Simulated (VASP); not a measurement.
# Te with optB86b-vdW: from relaxation to properties, part 2 of 6

Aim: relax Te with optB86b-vdW, compute its properties on that cell and hold them against experiment. The start is a cell from a database of measured crystal structures.

VASP 6.6.1, plane waves and PAW; the level of theory is named at each step.

So far, gap on the k-mesh (eV): step 2 (full relaxation (optB86b-vdW)) 0.0553. The relaxed cell has a = 4.392, c = 6.005 Å (conventional setting).

## (4) Density, ELF and potential (optB86b-vdW)

Level of this step: optB86b-vdW; plane waves and PAW (Te) (VASP).

The relaxed cell gets a fresh self-consistent run, on a basis set for its own volume, to fix the density and to check the remaining stress.

File INCAR:

```
SYSTEM = Te
PREC = Accurate
ENCUT = 400
EDIFF = 1E-06
NELM = 100
ISMEAR = 0
SIGMA = 0.05
LREAL = .FALSE.
ALGO = Normal
GGA = MK
AGGAC = 0
LUSE_VDW = .TRUE.
PARAM1 = 0.1234
PARAM2 = 1
LASPH = .TRUE.
NBANDS = 15
LORBIT = 11
LWAVE = .FALSE.
LCHARG = .TRUE.
ISIF = 2
LELF = .TRUE.
LVHAR = .TRUE.
```

File POSCAR:

```
Te
1.0
    4.3922221336      0.0000000000      0.0000000000
   -2.1961110668      3.8037759467      0.0000000000
    0.0000000000      0.0000000000      6.0053047767
Te
3
Direct
    0.2788592501      0.0000000000      0.3333333333
    0.0000000000      0.2788592501      0.6666666667
    0.7211407499      0.7211407499      0.0000000000
```

File KPOINTS:

```
Automatic mesh
0
Gamma
6 6 4
0 0 0
```

The projector-augmented-wave data sets are Te (PBE family, release 64).

Launch:

```
$ mpirun -np 2 vasp_std
```

The program printed:

```text
[banner, memory and clock lines left out]
running    2 mpi-ranks, on    1 nodes
 distrk:  each k-point on    2 cores,    1 groups
 distr:  one band on    1 cores,    2 groups

 POSCAR found type information on POSCAR Te
 POSCAR found :  1 types and       3 ions
 [... a notice as in an earlier step ...]

 [... a notice as in an earlier step ...]

 LDA part: xc-table for (Slater+PW92), standard interpolation
|                                                                             |
|           W    W    AA    RRRRR   N    N  II  N    N   GGGG   !!!           |
|           W    W   A  A   R    R  NN   N  II  NN   N  G    G  !!!           |
|           W    W  A    A  R    R  N N  N  II  N N  N  G       !!!           |
|           W WW W  AAAAAA  RRRRR   N  N N  II  N  N N  G  GGG   !            |
|           WW  WW  A    A  R   R   N   NN  II  N   NN  G    G                |
|           W    W  A    A  R    R  N    N  II  N    N   GGGG   !!!           |
|                                                                             |
|     The number of bands has been changed from the values supplied in        |
|     The orbitals not found in the WAVECAR file will be initialized with     |
|     random numbers, which is usually adequate. For correlated               |
|     calculations, however, you should redo the groundstate calculation.     |
|     I found NBANDS = 15. Now, NBANDS = 16.                                  |
|                                                                             |

 POSCAR, INCAR and KPOINTS ok, starting setup
 FFT: planning ... GRIDC
 FFT: planning ... GRID_SOFT
 FFT: planning ... GRID
 WAVECAR not read
 entering main loop
       N       E                     dE             d eps       ncg     rms          rms(c)
DAV:   1     0.687379740588E+02    0.68738E+02   -0.55894E+03   768   0.730E+02
DAV:   2    -0.813063152067E-01   -0.68819E+02   -0.65612E+02  1016   0.125E+02
DAV:   3    -0.392249637896E+01   -0.38412E+01   -0.38249E+01   896   0.331E+01
DAV:   4    -0.399371400703E+01   -0.71218E-01   -0.71200E-01  1232   0.523E+00
DAV:   5    -0.399420962028E+01   -0.49561E-03   -0.49561E-03   976   0.369E-01    0.124E+01
DAV:   6    -0.398299161800E+01    0.11218E-01   -0.15448E-02  1032   0.754E-01    0.780E+00
DAV:   7    -0.398397966245E+01   -0.98804E-03   -0.34096E-02   920   0.114E+00    0.245E-01
DAV:   8    -0.398341816609E+01    0.56150E-03   -0.59092E-03   904   0.424E-01    0.163E-01
DAV:   9    -0.398344050010E+01   -0.22334E-04   -0.16489E-04  1136   0.849E-02    0.961E-02
DAV:  10    -0.398347336504E+01   -0.32865E-04   -0.46800E-05   944   0.453E-02    0.315E-02
DAV:  11    -0.398347054315E+01    0.28219E-05   -0.10789E-05   992   0.195E-02    0.755E-03
DAV:  12    -0.398347072964E+01   -0.18650E-06   -0.79702E-07   680   0.553E-03
   1 F= -.39834707E+01 E0= -.39830715E+01  d E =-.798462E-03
```

Wall time 47 s (2 MPI ranks of Intel Xeon Platinum 8488C (Sapphire Rapids), shared host); peak memory 0.58 GiB; 92 s of CPU time.

OUTCAR, selected parts (step 4):

```text
 Found     24 irreducible k-points:

   k-points           NKPTS =     24   k-points in BZ     NKDIM =     24   number of bands    NBANDS=     16

   NELECT =      18.0000    total number of electrons

 E-fermi :   6.0831

 k-point     2 :       0.1667    0.0000    0.0000
  band No.  band energies     occupation
    ...
      5       2.6362      2.00000
      6       3.0141      2.00000
      7       4.9334      2.00000
      8       5.1480      2.00000
      9       5.3929      2.00000
     10       6.7498      0.00000
     11       6.8546      0.00000
     12       7.4221      0.00000
     13      10.3309      0.00000
     14      11.0988      0.00000
    ...

Total vdW correction in eV:      3.5494793

  Total        0.0125351      0.0125351      0.0059947      0.0000000      0.0000000      0.0000000
  in kB        0.2001717      0.2001717      0.0957283      0.0000000      0.0000000      0.0000000
  external PRESSURE =       0.1653572 kB  Pullay stress =       0.0000000 kB

 POSITION                                       TOTAL-FORCE (eV/Angst)
 -----------------------------------------------------------------------------------
      1.22481      0.00000      2.00177        -0.002646      0.000000      0.000000
     -0.61241      1.06072      4.00354         0.001323     -0.002291     -0.000000
      1.58371      2.74306      0.00000         0.001323      0.002291      0.000000
 -----------------------------------------------------------------------------------
    total drift:                               -0.000000     -0.000001     -0.000000

  FREE ENERGIE OF THE ION-ELECTRON SYSTEM (eV)
  ---------------------------------------------------
  free  energy   TOTEN  =        -3.9834707296 eV

  energy  without entropy=       -3.9826722678  energy(sigma->0) =       -3.98307150

Total vdW correction in eV:      3.5494567

[... 15 parts as in an earlier step ...]
```

Numbers from this step:

* SCF cycles: 12
* bands: 16
* pressure: 0.01654 GPa

Valence electrons inside each PAW sphere by angular momentum. Sphere charges, by row:

```
atom  s (e)  p (e)  d (e)  tot (e)
 Te1  1.437  1.804  0.042    3.283
 Te2  1.437  1.804  0.042    3.283
 Te3  1.437  1.804  0.042    3.283
```

Valence density in the ac plane at fractional y = 0.000, with atoms of Te within 0.2 Å of it. It is the smooth field of the valence electrons, not physical close to the nuclei.

Ten even steps from '0' (-0.31 e/Å³) to '9' (0.50 e/Å³), each cell a mean:
```
65444444567888
65444444457887
65444444456787
65444444456787
65444444457887
65444444567888
65544444567887
66555544556777
66777665555666
67999876555556
79988997554455
79832698644445
79710598644445
79854798644445
78999997554555
67898876555566
66666655556676
66555444567777
65544444567887
```
Columns run along a (4.4 Å), rows up along c (6.0 Å). Atoms in or near the plane, at fractional coordinates: Te at (0.28, 0.33).

ELF in the ac plane at fractional y = 0.000, with atoms of Te within 0.2 Å of it. It is the smooth field of the valence electrons, not physical close to the nuclei.

Ten even steps from '_' (0.02) to '@' (0.86), each cell a mean:
```
**++::..______::==##%%%%%%##
**==::________..--++##%%%%##
**==::__________::==**######
**==::________..::==**######
**==::..______..--**##%%%%##
**++::..______::++##%%%%%%##
**++--::....__::++%%@@@@%%%%
**++======--::::==##@@@@%%##
****########++--::++##%%##**
**##%%@@@@@@%%**--::==++++++
##%%@@%%@@@@@@%%++::..::--==
##%%%%####@@@@@@**::____::==
##%%%%####%%@@@@##::____..==
##%%%%%%%%@@@@@@**::__..::==
##%%@@@@@@@@@@##==::::----==
**##%%%%@@%%%%++----++******
************==::--++%%%%%%##
**++==----::..::==##@@@@%%##
**++--....____::++%%@@@@%%%%
```
Columns run along a (4.4 Å), rows up along c (6.0 Å). Atoms in or near the plane, at fractional coordinates: Te at (0.28, 0.33).

Electrostatic potential energy in the ac plane at fractional y = 0.000, with atoms of Te within 0.2 Å of it. With pseudopotentials it is smooth inside the atoms' cores, unlike the true potential.

Values in eV, 19 rows by 14 columns, each cell a mean:
```
 -3   0   2   3   4   4   4   3   2   0  -3  -7  -8  -6
 -1   1   3   3   4   4   4   3   2   1  -2  -4  -5  -4
  0   2   3   4   4   4   4   3   3   1  -1  -2  -3  -2
  0   1   3   4   4   4   4   3   3   1  -1  -3  -4  -3
 -2   1   2   3   4   4   4   3   2   0  -3  -5  -6  -5
 -3   0   2   3   4   4   4   3   2   0  -4  -7 -10  -7
 -3   0   2   2   3   3   3   3   2   0  -4  -7 -10  -7
 -2   0   1   1   1   2   2   3   2   1  -2  -5  -6  -5
 -1  -1  -3  -4  -5  -3  -1   1   2   2   0  -1  -2  -2
 -1  -5 -15 -28 -31 -21  -8  -1   1   2   2   1   1   0
 -3 -15 -47 -69 -73 -57 -29  -5   0   2   3   3   2   1
 -7 -33 -74 -85 -86 -82 -54 -12  -1   2   3   3   2   0
 -8 -38 -78 -86 -86 -83 -60 -14  -2   2   3   3   2   0
 -6 -28 -69 -85 -86 -77 -48 -10  -1   2   3   3   2   1
 -3 -11 -37 -58 -62 -47 -22  -4   0   2   3   2   2   1
 -1  -3 -10 -19 -21 -13  -5   0   2   2   2   1   0   0
 -1  -1  -1  -2  -2  -1   0   2   2   1   0  -2  -3  -3
 -3   0   1   1   2   2   3   3   2   0  -3  -5  -7  -5
 -4   0   2   3   3   3   3   3   2  -1  -4  -8 -10  -7
```
Columns run along a (4.4 Å; values clipped at the 3rd and 97th percentile), rows up along c (6.0 Å). Atoms in or near the plane, at fractional coordinates: Te at (0.28, 0.33).

In this run the pressure is 0.02 GPa, small enough to go on.

## (5) Band structure (optB86b-vdW)

Levels along the symmetry lines show where the bands peak and cross; KPOINTS_OPT computes them in the converged potential.

INCAR, as its differences from that of step 4:

```diff
@@ -15,8 +15,6 @@
 LASPH = .TRUE.
-NBANDS = 15
+NBANDS = 22
 LORBIT = 11
 LWAVE = .FALSE.
-LCHARG = .TRUE.
-ISIF = 2
-LELF = .TRUE.
-LVHAR = .TRUE.
+LCHARG = .FALSE.
+KPAR = 2
```

POSCAR is that of step 4.

KPOINTS is that of step 4.

File KPOINTS_OPT:

```
Line mode
16
Line-mode
Reciprocal
  0.00000000   0.00000000   0.00000000 GAMMA
  0.50000000   0.00000000   0.00000000 M

  0.50000000   0.00000000   0.00000000 M
  0.33333333   0.33333333   0.00000000 K

  0.33333333   0.33333333   0.00000000 K
  0.00000000   0.00000000   0.00000000 GAMMA

  0.00000000   0.00000000   0.00000000 GAMMA
  0.00000000   0.00000000   0.50000000 A

  0.00000000   0.00000000   0.50000000 A
  0.50000000   0.00000000   0.50000000 L

  0.50000000   0.00000000   0.50000000 L
  0.33333333   0.33333333   0.50000000 H

  0.33333333   0.33333333   0.50000000 H
  0.00000000   0.00000000   0.50000000 A

  0.50000000   0.00000000   0.50000000 L
  0.50000000   0.00000000   0.00000000 M

  0.33333333   0.33333333   0.00000000 K
  0.33333333   0.33333333   0.50000000 H
```

Launch:

```
$ mpirun -np 2 vasp_std
```

The program printed:

```text
[... set-up lines as in an earlier step ...]
 entering main loop
       N       E                     dE             d eps       ncg     rms          rms(c)
DAV:   1     0.647774826611E+02    0.64777E+02   -0.53544E+03  1056   0.530E+02
DAV:   2    -0.641422513889E-01   -0.64842E+02   -0.61671E+02  1352   0.103E+02
DAV:   3    -0.392308173610E+01   -0.38589E+01   -0.38218E+01  1324   0.256E+01
DAV:   4    -0.399310376100E+01   -0.70022E-01   -0.70007E-01  1358   0.406E+00
DAV:   5    -0.399418138165E+01   -0.10776E-02   -0.10776E-02  1326   0.443E-01    0.123E+01
DAV:   6    -0.398298854892E+01    0.11193E-01   -0.12224E-02  1260   0.556E-01    0.779E+00
DAV:   7    -0.398400936507E+01   -0.10208E-02   -0.29498E-02  1284   0.830E-01    0.253E-01
DAV:   8    -0.398341979879E+01    0.58957E-03   -0.48275E-03  1224   0.308E-01    0.141E-01
DAV:   9    -0.398344251970E+01   -0.22721E-04   -0.14067E-04  1310   0.585E-02    0.902E-02
DAV:  10    -0.398347166757E+01   -0.29148E-04   -0.36343E-05  1230   0.305E-02    0.150E-02
DAV:  11    -0.398347058013E+01    0.10874E-05   -0.46206E-06  1320   0.106E-02    0.479E-03
DAV:  12    -0.398347077262E+01   -0.19249E-06   -0.39059E-07   738   0.307E-03
   1 F= -.39834708E+01 E0= -.39830714E+01  d E =-.798762E-03
 Start KPOINTS_OPT (optional k-point list driver)
k-point batch [1-24\144]
       N       E                     dE             ncg
DAV:   1     0.186706606217E+04   -0.51510E+04     1056
DAV:   2     0.300274321932E+03   -0.15668E+04     1406
DAV:   3     0.203403335838E+03   -0.96871E+02     1280
DAV:   4     0.201665331076E+03   -0.17380E+01     1428
DAV:   5     0.201632122250E+03   -0.33209E-01     1364
DAV:   6     0.201630620164E+03   -0.15021E-02     1528
DAV:   7     0.201630607275E+03   -0.12889E-04     1282
DAV:   8     0.201630606736E+03   -0.53850E-06      982
[...]
k-point batch [121-144\144]
       N       E                     dE             ncg
DAV:   1     0.168090360969E+04   -0.10066E+05     1056
DAV:   2     0.171382449434E+03   -0.15095E+04     1452
DAV:   3     0.898794139518E+02   -0.81503E+02     1328
DAV:   4     0.883503321455E+02   -0.15291E+01     1438
DAV:   5     0.883241046380E+02   -0.26228E-01     1380
DAV:   6     0.883228996649E+02   -0.12050E-02     1488
DAV:   7     0.883228798082E+02   -0.19857E-04     1284
DAV:   8     0.883228788413E+02   -0.96688E-06      964
```

It took 2.3 min on 2 MPI ranks; peak memory 0.81 GiB; 4.6 min of CPU time.

From OUTCAR (step 5):

```text
   k-points           NKPTS =     24   k-points in BZ     NKDIM =     24   number of bands    NBANDS=     22

   NELECT =      18.0000    total number of electrons

 E-fermi :   6.0831

 k-point     2 :       0.1667    0.0000    0.0000
  band No.  band energies     occupation
    ...
      5       2.6362      2.00000
      6       3.0141      2.00000
      7       4.9334      2.00000
      8       5.1481      2.00000
      9       5.3930      2.00000
     10       6.7498      0.00000
     11       6.8546      0.00000
     12       7.4221      0.00000
     13      10.3310      0.00000
     14      11.0988      0.00000
    ...

Total vdW correction in eV:      3.5494767

  Total        0.0122921      0.0122921      0.0055529      0.0000000      0.0000000      0.0000000
  in kB        0.1962926      0.1962926      0.0886735      0.0000000      0.0000000      0.0000000
  external PRESSURE =       0.1604196 kB  Pullay stress =       0.0000000 kB

 POSITION                                       TOTAL-FORCE (eV/Angst)
 -----------------------------------------------------------------------------------
      1.22481      0.00000      2.00177        -0.002645     -0.000000     -0.000000
     -0.61241      1.06072      4.00354         0.001323     -0.002291      0.000000
      1.58371      2.74306      0.00000         0.001323      0.002291      0.000000
 -----------------------------------------------------------------------------------
    total drift:                               -0.000000     -0.000001     -0.000000

  FREE ENERGIE OF THE ION-ELECTRON SYSTEM (eV)
  ---------------------------------------------------
  free  energy   TOTEN  =        -3.9834707726 eV

  energy  without entropy=       -3.9826720108  energy(sigma->0) =       -3.98307139

Total vdW correction in eV:      3.5494614

[... 12 parts as in an earlier step ...]

[... 4 further parts left out ...]
```

Spin-orbit coupling is off here; with elements this heavy it splits and shifts levels by tenths of an eV or more.

This step gave:

```
bands                             : 22
pressure                          : 0.01604 GPa
least gap on mesh and path        : 0.03500 eV
least direct gap on mesh and path : 0.05520 eV
valence top at k                  : 0.3333, 0.3333, 0.4667
```

The electronic bands at the labelled points (eV, zero at the valence-band top; v1 is the highest filled band, c1 the lowest empty one):

| point | v4 | v3 | v2 | v1 | c1 | c2 | c3 | c4 |
| --- | --- | --- | --- | --- | --- | --- | --- | --- |
| Γ | -2.60 | -1.68 | -1.68 | -0.99 | 0.95 | 0.95 | 1.63 | 4.97 |
| 0.47 of the way | -3.30 | -1.37 | -0.90 | -0.78 | 0.71 | 0.96 | 1.62 | 3.77 |
| M | -3.72 | -3.66 | -0.88 | -0.74 | 0.66 | 0.68 | 2.76 | 3.59 |
| 0.53 of the way | -3.54 | -3.52 | -2.07 | -2.05 | 1.86 | 2.10 | 3.40 | 3.71 |
| K | -3.21 | -3.21 | -3.07 | -2.94 | 2.86 | 2.86 | 3.07 | 5.00 |
| 0.47 of the way | -2.98 | -2.02 | -1.51 | -1.50 | 1.59 | 1.61 | 1.88 | 4.20 |
| Γ | -2.60 | -1.68 | -1.68 | -0.99 | 0.95 | 0.95 | 1.63 | 4.97 |
| 0.53 of the way | -2.43 | -1.45 | -1.28 | -0.92 | 0.55 | 0.61 | 1.03 | 4.21 |
| A | -2.58 | -1.26 | -0.88 | -0.88 | 0.34 | 0.39 | 0.39 | 3.92 |
| 0.53 of the way | -3.06 | -2.18 | -2.02 | -1.48 | 1.36 | 1.95 | 2.12 | 4.27 |
| L | -3.56 | -2.57 | -2.28 | -0.29 | 0.49 | 1.92 | 2.55 | 4.42 |
| 0.47 of the way | -4.31 | -1.52 | -1.47 | -0.21 | 0.53 | 1.50 | 2.00 | 4.81 |
| H | -5.10 | -0.89 | -0.02 | -0.02 | 0.04 | 1.06 | 1.06 | 6.04 |
| 0.53 of the way | -3.61 | -2.15 | -1.88 | -0.69 | 0.60 | 2.13 | 2.21 | 4.55 |
| A | -2.58 | -1.26 | -0.88 | -0.88 | 0.34 | 0.39 | 0.39 | 3.92 |
| jump to L | -3.56 | -2.57 | -2.28 | -0.29 | 0.49 | 1.92 | 2.55 | 4.42 |
| 0.47 of the way | -3.58 | -2.07 | -1.82 | -1.60 | 1.23 | 1.89 | 2.33 | 3.54 |
| M | -3.72 | -3.66 | -0.88 | -0.74 | 0.66 | 0.68 | 2.76 | 3.59 |
| jump to K | -3.21 | -3.21 | -3.07 | -2.94 | 2.86 | 2.86 | 3.07 | 5.00 |
| 0.47 of the way | -4.27 | -2.63 | -1.77 | -1.41 | 1.84 | 2.33 | 2.41 | 5.36 |
| H | -5.10 | -0.89 | -0.02 | -0.02 | 0.04 | 1.06 | 1.06 | 6.04 |

The path lowers the gap by 0.02 eV against the mesh alone, so a band edge lies off the mesh.

(Continued in part 3 of 6.)

[Lines on the potential files, build, host, timing and source positions are cut from VASP's logs without a mark.]

[Logs are printed without paths, hosts, clocks, repeated set-up lines and the standing remarks that a program may print on its own settings, such as how far it seeks lower states.]

[Hosts, paths, dates, database ids (printed as entryN), source tags and the programs' standing remarks are cut or masked in the printed files.]

[A measured line is paired with the nearest computed mode of its activity, which favours agreement.]

[In band tables of VASP the shares of atoms and orbitals are scaled to a sum of 1 inside the atoms' spheres.]
